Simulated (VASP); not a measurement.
Level of theory: r2SCAN meta-GGA, VASP's PBE PAW potentials (set 64) (plane waves; VASP).

VASP input:

**KPOINTS**
```
kpoints
0
gamma
8 8 4
```

**INCAR**
```
ALGO=Normal
EDIFF=1E-6
ENCUT=400
ISIF=2
ISMEAR=0
ISPIN=2
LASPH=T
LCHARG=F
LMAXMIX=4
LMIXTAU=T
LORBIT=11
LREAL=F
LWAVE=F
METAGGA=R2SCAN
NELM=100
PREC=Accurate
SIGMA=0.05
SYSTEM=VBr2
```

File POSCAR:
```
VBr2
1
    3.8176593090     0.0000000000     0.0000000000
   -1.9088296545     3.3061898524     0.0000000000
    0.0000000000     0.0000000000     6.3413998281
V Br
1 2
Direct
  0.0000000000   0.0000000000   0.0000000000
  0.3333330000   0.6666670000   0.2307696043
  0.6666670000   0.3333330000   0.7692303957
```

POTCAR, in this order: V_sv Br (PBE.64 set). Program: vasp_std. The INCAR's line for the spin-polarised start is left out here.

What VASP printed:

**OSZICAR**
```
       N       E                     dE             d eps       ncg     rms          rms(c)
DAV:   1     0.155025629412E+03    0.15503E+03   -0.11829E+04  2936   0.115E+03
DAV:   2    -0.377878179719E+02   -0.19281E+03   -0.18937E+03  3060   0.325E+02
DAV:   3    -0.494472616110E+02   -0.11659E+02   -0.11460E+02  2736   0.758E+01
DAV:   4    -0.496545604581E+02   -0.20730E+00   -0.20667E+00  3442   0.102E+01
DAV:   5    -0.496575537400E+02   -0.29933E-02   -0.29866E-02  3028   0.102E+00    0.116E+01
DAV:   6    -0.472293720078E+02    0.24282E+01   -0.10121E+01  2898   0.302E+01    0.584E+00
DAV:   7    -0.443359094918E+02    0.28935E+01   -0.12280E+00  2672   0.107E+01    0.313E+00
DAV:   8    -0.444372723632E+02   -0.10136E+00   -0.35002E-01  2686   0.536E+00    0.185E+00
DAV:   9    -0.444226848914E+02    0.14587E-01   -0.66397E-02  2696   0.266E+00    0.616E-01
DAV:  10    -0.444669577110E+02   -0.44273E-01   -0.17297E-02  2958   0.101E+00    0.148E-01
DAV:  11    -0.445035189864E+02   -0.36561E-01   -0.16163E-02  2612   0.118E+00    0.125E-01
DAV:  12    -0.445029076967E+02    0.61129E-03   -0.68276E-04  2782   0.229E-01    0.855E-02
DAV:  13    -0.445041231899E+02   -0.12155E-02   -0.88741E-04  2652   0.274E-01    0.314E-02
DAV:  14    -0.445042993906E+02   -0.17620E-03   -0.13130E-04  2804   0.116E-01    0.173E-02
DAV:  15    -0.445043166361E+02   -0.17246E-04   -0.19706E-05  2734   0.421E-02    0.123E-02
DAV:  16    -0.445043165774E+02    0.58677E-07   -0.84191E-06  2770   0.221E-02
   1 F= -.44504317E+02 E0= -.44504317E+02  d E =-.225029E-27  mag=     3.0000
```

OUTCAR:
```
------------------------ aborting loop because EDIFF is reached ----------------------------------------
  FORCE on cell =-STRESS in cart. coord.  units (eV):
  Direction    XX          YY          ZZ          XY          YZ          ZX
  --------------------------------------------------------------------------------------
  Total       -0.0045894     -0.0045894     -0.0291648      0.0000000     -0.0000000      0.0000000
  in kB       -0.0918657     -0.0918657     -0.5837943      0.0000000     -0.0000000      0.0000000
  external PRESSURE =      -0.2558419 kB  Pullay stress =       0.0000000 kB
  volume of cell :       80.04
      direct lattice vectors                 reciprocal lattice vectors
     3.817659309  0.000000000  0.000000000     0.261940608  0.151231485  0.000000000
    -1.908829655  3.306189852  0.000000000     0.000000000  0.302462969  0.000000000
     0.000000000  0.000000000  6.341399828     0.000000000  0.000000000  0.157693889
 POSITION                                       TOTAL-FORCE (eV/Angst)
 -----------------------------------------------------------------------------------
      0.00000      0.00000      0.00000         0.000000      0.000000      0.000000
     -0.00000      2.20413      1.46340        -0.000000      0.000000      0.009801
      1.90883      1.10206      4.87800         0.000000      0.000000     -0.009801
 -----------------------------------------------------------------------------------
    total drift:                               -0.000000     -0.000000      0.000000
  FREE ENERGIE OF THE ION-ELECTRON SYSTEM (eV)
  ---------------------------------------------------
  free  energy   TOTEN  =       -44.5043165774 eV

  energy  without entropy=      -44.5043165774  energy(sigma->0) =      -44.50431658

 total charge

# of ion       s       p       d       tot
------------------------------------------
    1        2.143   6.094   3.076  11.313
    2        1.602   3.318   0.022   4.942
    3        1.602   3.318   0.022   4.942
--------------------------------------------------
tot          5.347  12.730   3.120  21.197

 magnetization (x)

# of ion       s       p       d       tot
------------------------------------------
    1        0.031   0.018   2.637   2.686
    2       -0.000  -0.026   0.010  -0.016
    3       -0.000  -0.026   0.010  -0.016
--------------------------------------------------
tot          0.031  -0.034   2.657   2.654
```
(Selected blocks of OUTCAR.)

The run has a spin-polarised start. Other spin orders were not tried in this run.

The structure comes from a computed database's VBr2 entry (P-3m1); how it stands against other phases isn't given here. It was relaxed first.
